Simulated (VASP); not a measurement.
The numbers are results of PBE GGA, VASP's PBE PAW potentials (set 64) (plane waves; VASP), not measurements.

A VASP calculation is set up with these files.

**INCAR**
```
# general
SYSTEM  = Re
PREC    = Accurate
ENCUT   = 480   # plane-wave cut-off (eV)
LREAL   = .FALSE.   # projection in real space or not
LASPH   = .TRUE.   # aspherical one-centre terms

# electronic loop
EDIFF   = 1E-7   # SCF stop (eV)
NELM    = 100
ALGO    = Normal   # blocked Davidson
LMAXMIX = 6

# smearing
ISMEAR  = 1   # Methfessel-Paxton
SIGMA   = 0.1   # width (eV)

# functional
GGA     = PE   # PBE

# ions
ISIF    = 2   # forces and stress, cell fixed

# output
LWAVE   = .FALSE.
LCHARG  = .FALSE.
```

POSCAR:
```
Re
1.0
  1.3861266704  -2.4008417029   0.0000000000
  1.3861266704   2.4008417029   0.0000000000
  0.0000000000   0.0000000000   4.4856314381
Re
2
Cartesian
  1.3861266704   0.8002821682   1.1214078595
  1.4611266703  -0.8002821682   3.3642235786
```

File KPOINTS:
```
Regular mesh
0
Gamma
14 14 8
```

POTCAR, in this order: Re (PBE.64 set). Program: vasp_std.

Q: What will the output report for the number of irreducible k-points (NKPTS), number of bands (NBANDS), largest plane-wave count, number of space-group operations, FFT grid (NGX, NGY, NGZ)?

A: 
```yaml
number of irreducible k-points (NKPTS): 500
number of bands (NBANDS): 11
largest_plane_wave_count: 734
number_of_space_group_operations: 4
FFT grid (NGX, NGY, NGZ): 20 × 20 × 32
```

The compound is Re in the hcp structure. This cell was strained or had an atom moved on purpose.
